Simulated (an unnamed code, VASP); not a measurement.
# NaGeF3: VASP beside the unnamed code, part 2 of 3

Aim: how closely do two programs agree when they are given the same cell, functional and k mesh? The cell is generated by rule, not measured, and may not be a known phase. The cell is taken from a series of runs on this material, whose earlier steps may have relaxed, scaled, displaced or heated it; both programs get it as it stands.

VASP 6.6.1 and the unnamed code.

So far: Set-up; VASP: zone-centre phonons, PBEsol.

### 2. VASP: zone-centre phonons, PBEsol (continued)

Level of this step: PBEsol; plane waves and PAW (Na_pv, Ge_d, F); invented cell (VASP).

Parts of OUTCAR (step 2):

```text
ion  position               nearest neighbor table
   1  0.000  0.976  0.976-   5 2.28
   2  0.500  0.478  0.478-   3 1.86   4 1.86   5 2.15   5 2.15
   3  0.500  0.607  0.917-   2 1.86
   4  0.500  0.917  0.607-   2 1.86
   5  0.000  0.506  0.506-   2 2.15   2 2.15   1 2.28

  LATTYP: Found a base centered orthorhombic cell.
 ALAT       =     4.8548842746
 B/A-ratio  =     1.6479925649
 C/A-ratio  =     0.8819199429

 Subroutine GETGRP returns: Found  4 space group operations
 (whereof  4 operations were pure point group operations)

The static configuration has the point symmetry C_2v.

 Found     52 irreducible k-points:

   k-points           NKPTS =     52   k-points in BZ     NKDIM =     52   number of bands    NBANDS=     27

   dimension x,y,z NGX =    36 NGY =   40 NGZ =   40
   dimension x,y,z NGXF=    72 NGYF=   80 NGZF=   80

   ENCUT  =  600.0 eV  44.10 Ry    6.64 a.u.   8.55  9.35  9.35*2*pi/ulx,y,z

   NELECT =      42.0000    total number of electrons

 k-points in reciprocal lattice and weights: Automatic mesh
   0.00000000  0.00000000  0.00000000       0.005
   0.16666667  0.00000000  0.00000000       0.009
   0.33333333  0.00000000  0.00000000       0.009
   0.50000000  0.00000000  0.00000000       0.005
   0.00000000  0.16666667 -0.00000000       0.019
   0.16666667  0.16666667 -0.00000000       0.037
   0.33333333  0.16666667 -0.00000000       0.037
   0.50000000  0.16666667 -0.00000000       0.019
   0.00000000  0.33333333 -0.00000000       0.019
[...]
0.33333333  0.50000000  0.50000000       0.009
   0.50000000  0.50000000  0.50000000       0.005

 average (electrostatic) potential at core
       1 -48.1357       2 -77.6775       3 -78.4126       4 -78.4126       5 -78.6670

 Eigenvectors and eigenvalues of the dynamical matrix
 ----------------------------------------------------

   1 f  =   14.907640 THz    93.667464 2PiTHz  497.265344 cm-1    61.653017 meV
             X         Y         Z           dx          dy          dz
      0.000000  0.000000  4.738811     0.000000   -0.000000    0.045318
      2.140810  0.000000  2.318651     0.000000   -0.000000   -0.453199
      2.140810 -1.240507  3.699328    -0.000000   -0.487575    0.397122
      2.140810  1.240507  3.699328    -0.000000    0.487575    0.397122
      0.000000  0.000000  2.454770     0.000000    0.000000    0.041044

   2 f  =   12.925527 THz    81.213481 2PiTHz  431.149170 cm-1    53.455660 meV
             X         Y         Z           dx          dy          dz
      0.000000  0.000000  4.738811    -0.000000    0.049099    0.000000
      2.140810  0.000000  2.318651     0.000000    0.405934   -0.000000
      2.140810 -1.240507  3.699328     0.000000   -0.415802    0.493318
      2.140810  1.240507  3.699328    -0.000000   -0.415802   -0.493318
      0.000000  0.000000  2.454770    -0.000000   -0.017282    0.000000

   3 f  =    8.877154 THz    55.776801 2PiTHz  296.109969 cm-1    36.712941 meV
             X         Y         Z           dx          dy          dz
      0.000000  0.000000  4.738811    -0.000000    0.000000   -0.097366
      2.140810  0.000000  2.318651     0.000000   -0.000000    0.497975
      2.140810 -1.240507  3.699328    -0.000000   -0.495690   -0.305811
      2.140810  1.240507  3.699328    -0.000000    0.495690   -0.305811
      0.000000  0.000000  2.454770     0.000000   -0.000000   -0.253147

   4 f  =    6.598536 THz    41.459822 2PiTHz  220.103457 cm-1    27.289338 meV
             X         Y         Z           dx          dy          dz
      0.000000  0.000000  4.738811    -0.000000    0.000000   -0.639090
      2.140810  0.000000  2.318651     0.000000   -0.000000    0.042085
      2.140810 -1.240507  3.699328    -0.000000   -0.069644   -0.064106
      2.140810  1.240507  3.699328    -0.000000    0.069644   -0.064106
      0.000000  0.000000  2.454770     0.000000    0.000000    0.756223

   5 f  =    6.121632 THz    38.463349 2PiTHz  204.195666 cm-1    25.317025 meV
             X         Y         Z           dx          dy          dz
      0.000000  0.000000  4.738811    -0.207235   -0.000000    0.000000
      2.140810  0.000000  2.318651     0.488033   -0.000000   -0.000000
      2.140810 -1.240507  3.699328    -0.544229    0.000000    0.000000
      2.140810  1.240507  3.699328    -0.544229   -0.000000    0.000000
      0.000000  0.000000  2.454770     0.355680   -0.000000   -0.000000

   6 f  =    4.596590 THz    28.881226 2PiTHz  153.325736 cm-1    19.009960 meV
             X         Y         Z           dx          dy          dz
      0.000000  0.000000  4.738811     0.000000   -0.000000    0.652003
      2.140810  0.000000  2.318651    -0.000000    0.000000   -0.268065
      2.140810 -1.240507  3.699328    -0.000000   -0.108217   -0.348192
      2.140810  1.240507  3.699328    -0.000000    0.108217   -0.348192
      0.000000  0.000000  2.454770    -0.000000   -0.000000    0.486966

   7 f  =    4.400886 THz    27.651584 2PiTHz  146.797766 cm-1    18.200595 meV
             X         Y         Z           dx          dy          dz
      0.000000  0.000000  4.738811    -0.000000   -0.047502   -0.000000
      2.140810  0.000000  2.318651     0.000000    0.522445    0.000000
      2.140810 -1.240507  3.699328    -0.000000   -0.220307   -0.407792
      2.140810  1.240507  3.699328     0.000000   -0.220307    0.407792
      0.000000  0.000000  2.454770     0.000000   -0.543263   -0.000000

   8 f  =    3.450525 THz    21.680287 2PiTHz  115.097120 cm-1    14.270218 meV
             X         Y         Z           dx          dy          dz
      0.000000  0.000000  4.738811    -0.000000   -0.176255   -0.000000
      2.140810  0.000000  2.318651     0.000000    0.055730   -0.000000
      2.140810 -1.240507  3.699328     0.000000   -0.334017   -0.282312
      2.140810  1.240507  3.699328    -0.000000   -0.334017    0.282312
      0.000000  0.000000  2.454770     0.000000    0.763737   -0.000000

   9 f  =    2.953089 THz    18.554805 2PiTHz   98.504444 cm-1    12.212989 meV
             X         Y         Z           dx          dy          dz
      0.000000  0.000000  4.738811    -0.000000   -0.000000   -0.000000
      2.140810  0.000000  2.318651     0.000000   -0.000000    0.000000
      2.140810 -1.240507  3.699328    -0.707107   -0.000000   -0.000000
      2.140810  1.240507  3.699328     0.707107   -0.000000    0.000000
      0.000000  0.000000  2.454770     0.000000    0.000000   -0.000000

  10 f  =    2.045696 THz    12.853484 2PiTHz   68.237058 cm-1     8.460313 meV
             X         Y         Z           dx          dy          dz
      0.000000  0.000000  4.738811     0.825107   -0.000000   -0.000000
      2.140810  0.000000  2.318651    -0.367155   -0.000000   -0.000000
      2.140810 -1.240507  3.699328    -0.230229   -0.000000   -0.000000
      2.140810  1.240507  3.699328    -0.230229   -0.000000    0.000000
      0.000000  0.000000  2.454770     0.279974    0.000000   -0.000000

  11 f/i=    0.011806 THz     0.074180 2PiTHz    0.393811 cm-1     0.048826 meV
             X         Y         Z           dx          dy          dz
      0.000000  0.000000  4.738811     0.383956   -0.000000    0.000000
      2.140810  0.000000  2.318651     0.691129   -0.000000    0.000000
      2.140810 -1.240507  3.699328     0.352779   -0.000000    0.000000
      2.140810  1.240507  3.699328     0.352779   -0.000000    0.000000
      0.000000  0.000000  2.454770     0.354984   -0.000000    0.000000

  12 f/i=    0.017591 THz     0.110529 2PiTHz    0.586779 cm-1     0.072751 meV
             X         Y         Z           dx          dy          dz
      0.000000  0.000000  4.738811    -0.000000   -0.399345    0.000000
      2.140810  0.000000  2.318651    -0.000000   -0.689098    0.000000
      2.140810 -1.240507  3.699328    -0.000000   -0.350299    0.002060
      2.140810  1.240507  3.699328    -0.000000   -0.350299   -0.002060
      0.000000  0.000000  2.454770    -0.000000   -0.346757    0.000000

  13 f/i=    0.032036 THz     0.201289 2PiTHz    1.068608 cm-1     0.132490 meV
             X         Y         Z           dx          dy          dz
      0.000000  0.000000  4.738811     0.000000   -0.000000   -0.393601
      2.140810  0.000000  2.318651     0.000000   -0.000000   -0.687751
      2.140810 -1.240507  3.699328     0.000000    0.000300   -0.351321
      2.140810  1.240507  3.699328     0.000000   -0.000300   -0.351321
      0.000000  0.000000  2.454770     0.000000   -0.000000   -0.353870

  14 f/i=    1.719270 THz    10.802493 2PiTHz   57.348682 cm-1     7.110327 meV
             X         Y         Z           dx          dy          dz
      0.000000  0.000000  4.738811     0.000000   -0.897101   -0.000000
      2.140810  0.000000  2.318651     0.000000    0.290356   -0.000000
      2.140810 -1.240507  3.699328     0.000000    0.210468    0.103141
      2.140810  1.240507  3.699328     0.000000    0.210468   -0.103141
      0.000000  0.000000  2.454770    -0.000000    0.032127   -0.000000

  15 f/i=    3.903551 THz    24.526736 2PiTHz  130.208456 cm-1    16.143784 meV
             X         Y         Z           dx          dy          dz
      0.000000  0.000000  4.738811    -0.358929   -0.000000   -0.000000
      2.140810  0.000000  2.318651    -0.386474    0.000000   -0.000000
      2.140810 -1.240507  3.699328     0.162349    0.000000    0.000000
      2.140810  1.240507  3.699328     0.162349    0.000000    0.000000
      0.000000  0.000000  2.454770     0.817981   -0.000000   -0.000000

 MACROSCOPIC STATIC DIELECTRIC TENSOR IONIC CONTRIBUTION
 ------------------------------------------------------
           2.854568    -0.000000    -0.000000
          -0.000000     1.446205    -0.000000
          -0.000000    -0.000000     2.908796
 ------------------------------------------------------

 ELASTIC MODULI CONTR FROM IONIC RELAXATION (kBar)
 Direction    XX          YY          ZZ          XY          YZ          ZX
 --------------------------------------------------------------------------------
 XX        -112.0380    -83.6456   -102.7668      0.0000     -0.0000      0.0000
 YY         -83.6456   -693.0173   -380.8331      0.0000      0.0000      0.0000
 ZZ        -102.7668   -380.8331   -645.4377      0.0000      0.0000      0.0000
 XY           0.0000      0.0000      0.0000   -134.5235      0.0000     -0.0000
 YZ          -0.0000      0.0000      0.0000      0.0000   -286.1848     -0.0000
 ZX           0.0000      0.0000      0.0000     -0.0000     -0.0000   -316.0132
 --------------------------------------------------------------------------------

 PIEZOELECTRIC TENSOR IONIC CONTR  for field in x, y, z        (C/m^2)
          XX          YY          ZZ          XY          YZ          ZX
  --------------------------------------------------------------------------------
  x     0.00000     0.00000     0.00000     0.00000    -0.00000    -0.07368
  y     0.00000    -0.00000    -0.00000    -0.00000     0.53475     0.00000
  z     0.09010     0.39530     0.30509    -0.00000    -0.00000    -0.00000
```

Energies printed during the response cycles are not total energies of the cell. With imaginary modes the cell is no minimum, so the ionic parts of its dielectric, piezoelectric and elastic tensors have no meaning.

[end of part 2 of 3]

[Lines on the potential files, build, host, timing and source positions are cut from VASP's logs without a mark.]

[Logs are printed without paths, hosts, clocks, repeated set-up lines and the standing remarks that a program may print on its own settings, such as how far it seeks lower states.]

[Hosts, paths, dates, database ids (printed as entryN), source tags and the programs' standing remarks are cut or masked in the printed files.]

[VASP runs that did not converge can be left out without a line of their own.]
